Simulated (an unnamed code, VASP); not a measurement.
# YRh16 (Y/Rh(111)): VASP beside the unnamed code, part 2 of 2

One calculation is typed for both programs; each brings its own data sets. How far apart do they land? The structure shown is the start of the unnamed-code relaxation below; VASP solves that cell, so the two are compared at the walk's first step.

VASP 6.6.1 and the unnamed code.

So far: The starting structure; the unnamed code: relaxation, PBE.

## 3. VASP: single point, PBE, start cell

Level of this step: PBE; plane waves and PAW (Rh_pv, Y_sv) (VASP).

The same cell, functional, mesh and smearing now go to VASP, with its own data sets.

Lines of VASP's logs that name or quote its potential files are left out.

Input file INCAR:

```
SYSTEM = YRh16
PREC = Accurate
ENCUT = 400
EDIFF = 1E-06
NELM = 120
ISMEAR = -1
SIGMA = 0.1
LREAL = .FALSE.
ALGO = Normal
GGA = PE
NBANDS = 155
LASPH = .TRUE.
LORBIT = 11
LWAVE = .FALSE.
LCHARG = .FALSE.
ISIF = 2
LDIPOL = .TRUE.
IDIPOL = 3
DIPOL = 0.5 0.5 0.456
LVHAR = .TRUE.
GGA_COMPAT = .FALSE.
NELMDL = -8
KPAR = 4
```

Input file POSCAR:

```
YRh16
1.0
    5.3740115370     -0.0000000001      0.0000000000
    2.6870057685      4.6540305112      0.0000000000
    0.0000000000      0.0000000000     27.6212680179
Rh Y
16 1
Direct
    0.9999999968      0.0000000553      0.3258358738
    0.1666666615      0.1666667200      0.4052649210
    0.3333333302      0.3333333887      0.4845573343
    0.9999999968      0.0000000553      0.5638339989
    0.9999999968      0.5000000494      0.3258358738
    0.1666666654      0.6666667180      0.4052649210
    0.3333333302      0.8333333827      0.4845573343
    0.9999999968      0.5000000494      0.5638339989
    0.4999999909      0.0000000553      0.3258358738
    0.6666666595      0.1666667239      0.4052649210
    0.8333333242      0.3333333887      0.4845573343
    0.4999999909      0.0000000553      0.5638339989
    0.4999999948      0.5000000533      0.3258358738
    0.6666666595      0.6666667180      0.4052649210
    0.8333333282      0.8333333867      0.4845573343
    0.4999999948      0.5000000533      0.5638339989
    0.1666666615      0.1666667200      0.6741641256
```

Input file KPOINTS:

```
Automatic mesh
0
Gamma
6 6 1
0 0 0
```

The projector-augmented-wave data sets are Rh_pv and Y_sv (PBE family, release 64).

Command:

```sh
> mpirun -np 4 vasp_std
```

Numbers of over 12 decimals in the logs are rounded to 6 here.

Log:

```text
[banner, memory and clock lines left out]
running    4 mpi-ranks, on    1 nodes
 distrk:  each k-point on    1 cores,    4 groups
 distr:  one band on    1 cores,    1 groups

 POSCAR found type information on POSCAR RhY
 POSCAR found :  2 types and      17 ions
|                                                                             |
|               ----> ADVICE to this user running VASP <----                  |
|                                                                             |
|     You have a (more or less) 'large supercell' and for larger cells it     |
|     might be more efficient to use real-space projection operators.         |
|     Therefore, try LREAL= Auto in the INCAR file.                           |
|     Mind: For very accurate calculation, you might also keep the            |
|     reciprocal projection scheme (i.e. LREAL=.FALSE.).                      |
|                                                                             |

 LDA part: xc-table for (Slater+PW92), standard interpolation
 POSCAR, INCAR and KPOINTS ok, starting setup
 FFT: planning ... GRIDC
 FFT: planning ... GRID_SOFT
 FFT: planning ... GRID
 WAVECAR not read
 entering main loop
       N       E                     dE             d eps       ncg     rms          rms(c)
DAV:   1     0.221910155312E+04    0.22191E+04   -0.14229E+05  2810   0.128E+03
DAV:   2    -0.514429194343E+02   -0.22705E+04   -0.21952E+04  2378   0.418E+02
DAV:   3    -0.125672754299E+03   -0.74230E+02   -0.70474E+02  2468   0.754E+01
DAV:   4    -0.128102855450E+03   -0.24301E+01   -0.23866E+01  2844   0.110E+01
DAV:   5    -0.128262763966E+03   -0.15991E+00   -0.15981E+00  3196   0.192E+00
DAV:   6    -0.128265301644E+03   -0.25377E-02   -0.25374E-02  2652   0.215E-01
DAV:   7    -0.128265501569E+03   -0.19993E-03   -0.19992E-03  3225   0.391E-02
DAV:   8    -0.128265505038E+03   -0.34685E-05   -0.34685E-05  2252   0.460E-03    0.371E+01
DAV:   9    -0.143708826104E+03   -0.15443E+02   -0.31928E+01  2541   0.232E+01    0.489E+01
DAV:  10    -0.205257284173E+03   -0.61548E+02   -0.25379E+02  2935   0.669E+01    0.683E+01
DAV:  11    -0.143772074393E+03    0.61485E+02   -0.10438E+02  2382   0.231E+01    0.305E+01
DAV:  12    -0.158867867796E+03   -0.15096E+02   -0.67114E+01  2329   0.496E+01    0.537E+01
DAV:  13    -0.143339215637E+03    0.15529E+02   -0.29001E+01  2345   0.211E+01    0.312E+01
DAV:  14    -0.133573796846E+03    0.97654E+01   -0.15854E+01  2297   0.190E+01    0.214E+01
[...]
DAV:  65    -0.115916330670E+03    0.13123E-03   -0.86665E-05  2201   0.107E-02    0.476E-02
DAV:  66    -0.115916292187E+03    0.38483E-04   -0.93691E-05  2216   0.113E-02    0.325E-02
DAV:  67    -0.115916304786E+03   -0.12599E-04   -0.15134E-05  2152   0.444E-03    0.353E-02
DAV:  68    -0.115916310318E+03   -0.55323E-05   -0.16297E-06  1702   0.230E-03    0.194E-02
DAV:  69    -0.115916312492E+03   -0.21732E-05   -0.39052E-06  1718   0.264E-03    0.712E-03
DAV:  70    -0.115916315208E+03   -0.27164E-05   -0.38253E-06  2052   0.217E-03    0.392E-03
DAV:  71    -0.115916316807E+03   -0.15991E-05   -0.64899E-07  1540   0.107E-03    0.695E-03
DAV:  72    -0.115916316800E+03    0.70868E-08   -0.16300E-07  1238   0.685E-04
   1 F= -.11591632E+03 E0= -.11544830E+03  d E =-.936024E+00
```

Parts of OUTCAR (step 3):

```text
ion  position               nearest neighbor table
   1  1.000  0.000  0.326-   5 2.69   9 2.69   2 2.69   6 2.69  10 2.69  13 2.69  13 2.69   5 2.69
                             9 2.69
   2  0.167  0.167  0.405-   7 2.68  11 2.68   3 2.68   1 2.69   5 2.69   9 2.69   6 2.69  10 2.69
                            14 2.69  14 2.69   6 2.69  10 2.69
   3  0.333  0.333  0.485-  16 2.68  12 2.68   8 2.68   6 2.68  10 2.68   2 2.68   7 2.69  11 2.69
                            15 2.69  15 2.69   7 2.69  11 2.69
   4  1.000  0.000  0.564-  11 2.68   7 2.68  15 2.68   8 2.69  12 2.69  16 2.69  16 2.69   8 2.69
                            12 2.69  17 3.42
   5  1.000  0.500  0.326-   1 2.69   9 2.69   2 2.69   6 2.69  14 2.69  13 2.69  13 2.69   1 2.69
                             9 2.69
   6  0.167  0.667  0.405-   3 2.68   7 2.68  15 2.68  14 2.69  10 2.69  13 2.69   5 2.69   1 2.69
                             2 2.69   2 2.69  14 2.69  10 2.69
   7  0.333  0.833  0.485-  16 2.68  12 2.68   4 2.68  14 2.68   6 2.68   2 2.68   3 2.69  11 2.69
                            15 2.69  15 2.69   3 2.69  11 2.69
   8  1.000  0.500  0.564-  11 2.68   3 2.68  15 2.68   4 2.69  12 2.69  16 2.69  16 2.69   4 2.69
                            12 2.69  17 3.42
   9  0.500  0.000  0.326-   1 2.69   5 2.69   2 2.69  10 2.69  14 2.69  13 2.69  13 2.69   1 2.69
                             5 2.69
  10  0.667  0.167  0.405-   3 2.68  11 2.68  15 2.68  14 2.69   6 2.69  13 2.69   9 2.69   1 2.69
                             2 2.69   2 2.69  14 2.69   6 2.69
  11  0.833  0.333  0.485-  16 2.68   8 2.68   4 2.68  14 2.68  10 2.68   2 2.68   3 2.69   7 2.69
                            15 2.69  15 2.69   3 2.69   7 2.69
  12  0.500  0.000  0.564-   7 2.68   3 2.68  15 2.68   4 2.69   8 2.69  16 2.69  16 2.69   4 2.69
                             8 2.69  17 3.42
  13  0.500  0.500  0.326-  14 2.69  10 2.69   6 2.69   9 2.69   5 2.69   1 2.69   1 2.69   9 2.69
                             5 2.69
  14  0.667  0.667  0.405-  11 2.68   7 2.68  15 2.68  10 2.69   6 2.69  13 2.69   9 2.69   5 2.69
                             2 2.69   2 2.69  10 2.69   6 2.69
  15  0.833  0.833  0.485-   4 2.68   8 2.68  12 2.68  10 2.68   6 2.68  14 2.68  11 2.69  11 2.69
                             7 2.69   7 2.69   3 2.69   3 2.69
  16  0.500  0.500  0.564-   3 2.68   7 2.68  11 2.68  12 2.69   8 2.69   4 2.69   4 2.69  12 2.69
                             8 2.69
  17  0.167  0.167  0.674-   4 3.42   8 3.42  12 3.42

  LATTYP: Found a hexagonal cell.
 ALAT       =     5.3740115369
 C/A-ratio  =     5.1397857686

 Subroutine GETGRP returns: Found  6 space group operations
 (whereof  2 operations were pure point group operations)

The static configuration has the point symmetry C_1h.
 The point group associated with its full space group is C_3v.

 Found      7 irreducible k-points:

   k-points           NKPTS =      7   k-points in BZ     NKDIM =      7   number of bands    NBANDS=    155

   dimension x,y,z NGX =    36 NGY =   36 NGZ =  180
   dimension x,y,z NGXF=    72 NGYF=   72 NGZF=  360

   ENCUT  =  400.0 eV  29.40 Ry    5.42 a.u.   8.76  8.76 45.04*2*pi/ulx,y,z

   NELECT =     251.0000    total number of electrons

 k-points in reciprocal lattice and weights: Automatic mesh
   0.00000000  0.00000000  0.00000000       0.028
   0.16666667  0.00000000  0.00000000       0.167
   0.33333333  0.00000000  0.00000000       0.167
   0.50000000  0.00000000  0.00000000       0.083
   0.33333333  0.16666667  0.00000000       0.167
   0.50000000  0.16666667  0.00000000       0.333
  -0.33333333  0.33333333  0.00000000       0.056

 dipolmoment           0.000000      0.000000     -0.270242 electrons x Angstroem

 average (electrostatic) potential at core
       1 -80.9482       2 -81.4327       3 -81.4393       4 -80.9821       5 -80.9482
       6 -81.4353       7 -81.4393       8 -80.9821       9 -80.9482      10 -81.4353
      11 -81.4393      12 -80.9821      13 -80.9550      14 -81.4353      15 -81.4080
      16 -80.9686      17 -41.9088

 E-fermi :   1.2911

 k-point     1 :       0.0000    0.0000    0.0000
  band No.  band energies     occupation
    ...
    113       0.9272      1.94877
    114       1.0334      1.85875
    115       1.2900      1.00536
    116       1.2900      1.00535
    117       1.2917      0.99712
    118       1.4980      0.22435
    119       1.4980      0.22435
    120       1.4980      0.22435
    121       1.6586      0.04947
    122       1.6586      0.04947
    ...

 k-point     2 :       0.1667    0.0000    0.0000
  band No.  band energies     occupation
    ...
    116       1.0366      1.85448
    117       1.0453      1.84227
    118       1.1606      1.57332
    119       1.2024      1.41645
    120       1.2872      1.01968
    121       1.4093      0.46946
    122       1.4204      0.43073
    123       1.5134      0.19539
    124       1.5380      0.15617
    125       1.5585      0.12906
    ...

 k-point     3 :       0.3333    0.0000    0.0000
  band No.  band energies     occupation
    ...
    126       1.2097      1.38576
    127       1.2735      1.08790
    128       1.3195      0.85876
    129       1.3492      0.71755
    130       1.3589      0.67362
    131       1.4592      0.31385
    132       1.5453      0.14600
    133       1.7802      0.01491
    134       1.7943      0.01296
    135       1.8058      0.01156
    ...

  Total       -5.1195504     -5.1195504     -9.1948164      0.0000000      0.0000000      0.0000000
  in kB      -11.8732871    -11.8732871    -21.3246647      0.0000000      0.0000000      0.0000000
  external PRESSURE =     -15.0237463 kB  Pullay stress =       0.0000000 kB

  energy-cutoff  :      400.00
  volume of cell :      690.83
      direct lattice vectors                 reciprocal lattice vectors
     5.374011537 -0.000000000  0.000000000     0.186080732 -0.107433761  0.000000000
     2.687005769  4.654030511  0.000000000     0.000000000  0.214867521  0.000000000
     0.000000000  0.000000000 27.621268018     0.000000000  0.000000000  0.036203986

 POSITION                                       TOTAL-FORCE (eV/Angst)
 -----------------------------------------------------------------------------------
      5.37401      0.00000      9.00000        -0.009778     -0.005646      0.048246
      1.34350      0.77567     11.19393        -0.000000     -0.000000     -0.138717
      2.68701      1.55134     13.38409         0.005335      0.003080      0.108145
      5.37401      0.00000     15.57381         0.170781      0.098600      0.826106
      6.71751      2.32702      9.00000        -0.000000      0.011291      0.048246
      2.68701      3.10269     11.19393         0.008091     -0.004671     -0.186162
      4.03051      3.87836     13.38409        -0.000000     -0.006161      0.108145
      6.71751      2.32702     15.57381        -0.000000     -0.197201      0.826106
      2.68701      0.00000      9.00000         0.009778     -0.005646      0.048246
      4.03051      0.77567     11.19393        -0.000000      0.009342     -0.186162
      5.37401      1.55134     13.38409        -0.005335      0.003080      0.108145
      2.68701      0.00000     15.57381        -0.170781      0.098600      0.826106
      4.03051      2.32702      9.00000        -0.000000     -0.000000      0.078044
      5.37401      3.10269     11.19393        -0.008091     -0.004671     -0.186162
      6.71751      3.87836     13.38409        -0.000000     -0.000000     -0.047369
      4.03051      2.32702     15.57381        -0.000000     -0.000000      0.433879
      1.34350      0.77567     18.62127        -0.000000     -0.000000     -2.714840
 -----------------------------------------------------------------------------------
    total drift:                                0.000014     -0.003076     -0.004395

  FREE ENERGIE OF THE ION-ELECTRON SYSTEM (eV)
  ---------------------------------------------------
  free  energy   TOTEN  =      -115.9163168000 eV

  energy  without entropy=     -114.9802931737  energy(sigma->0) =     -115.44830499

 vacuum level on the upper side and lower side of the slab         4.517         6.473

 total charge
# of ion       s       p       d       f       tot
--------------------------------------------------
    1        0.397   6.218   7.082   0.000  13.697
    2        0.410   6.302   7.064   0.000  13.776
    3        0.410   6.302   7.067   0.000  13.779
    4        0.400   6.238   7.071   0.000  13.709
    5        0.397   6.218   7.082   0.000  13.697
    6        0.410   6.301   7.064   0.000  13.775
    7        0.410   6.302   7.067   0.000  13.779
    8        0.400   6.238   7.071   0.000  13.709
    9        0.397   6.218   7.082   0.000  13.697
   10        0.410   6.301   7.064   0.000  13.775
   11        0.410   6.302   7.067   0.000  13.779
   12        0.400   6.238   7.071   0.000  13.709
   13        0.397   6.218   7.081   0.000  13.697
   14        0.410   6.301   7.064   0.000  13.775
   15        0.410   6.301   7.074   0.000  13.785
   16        0.391   6.226   7.074   0.000  13.692
   17        2.281   5.984   0.624   0.003   8.892
--------------------------------------------------
tot          8.740 106.209 113.770   0.003 228.722

[... 3 further parts left out ...]
```

## 4. Side by side

Known differences besides the potentials themselves: the data sets hold 283 valence electrons in the unnamed code (on its default PAW (the set named soft_2) files) and 251 in VASP; the cutoff is 420 eV in the unnamed code and 400 eV in VASP. Total energies have different zeros and are not compared.

Forces on 9 of the 17 atoms, those with the largest forces and the largest differences (eV/Å; atoms numbered as in POSCAR):

| atom | unnamed code x, y, z | VASP x, y, z |
| --- | --- | --- |
| Rh2 | 0.000, 0.000, -0.133 | 0.000, 0.000, -0.139 |
| Rh4 | 0.171, 0.099, 0.823 | 0.171, 0.099, 0.826 |
| Rh6 | 0.008, -0.005, -0.181 | 0.008, -0.005, -0.186 |
| Rh8 | 0.000, -0.197, 0.823 | 0.000, -0.197, 0.826 |
| Rh12 | -0.171, 0.099, 0.823 | -0.171, 0.099, 0.826 |
| Rh14 | -0.008, -0.005, -0.181 | -0.008, -0.005, -0.186 |
| Rh15 | 0.000, 0.000, -0.052 | 0.000, 0.000, -0.047 |
| Rh16 | 0.000, 0.000, 0.430 | 0.000, 0.000, 0.434 |
| Y17 | 0.000, 0.000, -2.722 | 0.000, 0.000, -2.715 |

The forces differ by 2.7 meV/Å r.m.s., which is 0.6 % of the r.m.s. force of 0.441 eV/Å (both taken over all components). Where the cell holds vacuum, a pressure given here is an average over it and none of the material.

## 5. What came out

```json
{
 "r.m.s. force difference (single point, PBE, start cell)": "0.61 % of the r.m.s. force"
}
```

What this shows: The r.m.s. force difference is 0.61 % of the r.m.s. force (single point, PBE, start cell), within the 3 % picked in this series as the mark of a large difference. The data sets hold unlike numbers of valence electrons (283 in the unnamed code and 251 in VASP), so part of the differences may come from the potentials. Such differences can come from data sets, numerical settings and the points named under the comparisons, not from the functional's error against experiment.

[Lines on the potential files, build, host, timing and source positions are cut from VASP's logs without a mark.]

[Logs are printed without paths, hosts, clocks, repeated set-up lines and the standing remarks that a program may print on its own settings, such as how far it seeks lower states.]

[Hosts, paths, dates, database ids (printed as entryN), source tags and the programs' standing remarks are cut or masked in the printed files.]

[VASP runs that did not converge can be left out without a line of their own.]
